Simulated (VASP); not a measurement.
Output of a VASP run:

OSZICAR:
```
       N       E                     dE             d eps       ncg     rms          rms(c)
DAV:   1     0.488282011884E+02    0.48828E+02   -0.74188E+03  3586   0.132E+03
DAV:   2    -0.151840016932E+02   -0.64012E+02   -0.59531E+02  4830   0.252E+02
DAV:   3    -0.184429545949E+02   -0.32590E+01   -0.31926E+01  4727   0.462E+01
DAV:   4    -0.184889283710E+02   -0.45974E-01   -0.45892E-01  4520   0.501E+00
DAV:   5    -0.184896571546E+02   -0.72878E-03   -0.72829E-03  4855   0.529E-01    0.270E+01
DAV:   6    -0.163568150875E+02    0.21328E+01   -0.19202E+01  4312   0.275E+01    0.243E+01
DAV:   7    -0.161676403316E+02    0.18917E+00   -0.14742E+00  4158   0.809E+00    0.170E+01
DAV:   8    -0.161726674531E+02   -0.50271E-02   -0.14558E-01  4087   0.404E+00    0.651E+00
DAV:   9    -0.161651631773E+02    0.75043E-02   -0.29731E-02  4438   0.131E+00    0.500E-01
DAV:  10    -0.161653974232E+02   -0.23425E-03   -0.77504E-04  4772   0.266E-01    0.346E-01
DAV:  11    -0.161653979838E+02   -0.56061E-06   -0.13105E-04  4736   0.912E-02    0.178E-02
DAV:  12    -0.161653984917E+02   -0.50784E-06   -0.71079E-06  4604   0.230E-02    0.131E-02
DAV:  13    -0.161653983537E+02    0.13800E-06   -0.15924E-06  4762   0.940E-03    0.457E-03
DAV:  14    -0.161653984064E+02   -0.52691E-07   -0.56792E-08  2925   0.259E-03
   1 F= -.16165398E+02 E0= -.16165411E+02  d E =0.378701E-04
```

File OUTCAR:
```
------------------------ aborting loop because EDIFF is reached ----------------------------------------
  FORCE on cell =-STRESS in cart. coord.  units (eV):
  Direction    XX          YY          ZZ          XY          YZ          ZX
  --------------------------------------------------------------------------------------
  Total        0.1861440     -0.0423445     -0.0423445     -0.0000000     -0.0000000     -0.0000000
  in kB        9.6589879     -2.1972499     -2.1972499     -0.0000000     -0.0000000     -0.0000000
  external PRESSURE =       1.7548294 kB  Pullay stress =       0.0000000 kB
  volume of cell :       30.88
      direct lattice vectors                 reciprocal lattice vectors
     0.000000000  2.490000000  2.490000000    -0.200803213  0.200803213  0.200803213
     2.490000000  0.000000000  2.490000000     0.200803213 -0.200803213  0.200803213
     2.490000000  2.490000000  0.000000000     0.200803213  0.200803213 -0.200803213
 POSITION                                       TOTAL-FORCE (eV/Angst)
 -----------------------------------------------------------------------------------
      0.00000      0.00000      0.00000         0.067300      0.000000      0.000000
      2.56500      2.49000      2.49000        -0.067300      0.000000      0.000000
 -----------------------------------------------------------------------------------
    total drift:                               -0.000157      0.000000      0.000000
  FREE ENERGIE OF THE ION-ELECTRON SYSTEM (eV)
  ---------------------------------------------------
  free  energy   TOTEN  =       -16.1653984064 eV

  energy  without entropy=      -16.1654362764  energy(sigma->0) =      -16.16541103
```
(Selected blocks of OUTCAR.)

**POSCAR**
```
GdN
1
    0.0000000000     2.4900000000     2.4900000000
    2.4900000000     0.0000000000     2.4900000000
    2.4900000000     2.4900000000     0.0000000000
Gd N
1 1
Direct
  0.0000000000   0.0000000000   0.0000000000
  0.4849397590   0.5150602410   0.5150602410
```

Q: Write an INCAR and KPOINTS that could have produced this output.

A: Several could match; the one computed here: the input of the run itself, PBE GGA, plane waves, VASP's PBE PAW potentials (set 64).

File KPOINTS:
```
Regular mesh
0
gamma
 12 12 12
0 0 0
```

### INCAR
```
SYSTEM = GdN
PREC = Accurate
ENCUT = 600
EDIFF = 1E-7
NELM = 100
ALGO = Normal
LREAL = .FALSE.
LASPH = .TRUE.
ISMEAR = 1
SIGMA = 0.1
GGA = PE
LMAXMIX = 6
LWAVE = .FALSE.
LCHARG = .FALSE.
ISIF = 2
```

POTCAR, in this order: Gd_3 N (PBE.64 set). Program: vasp_std.

The 4f electrons are frozen in the core of the lanthanide potential, so 4f levels, which can set the real gap, and their magnetism are missing.

The compound is GdN in the rock salt structure. This cell was strained or had an atom moved on purpose.
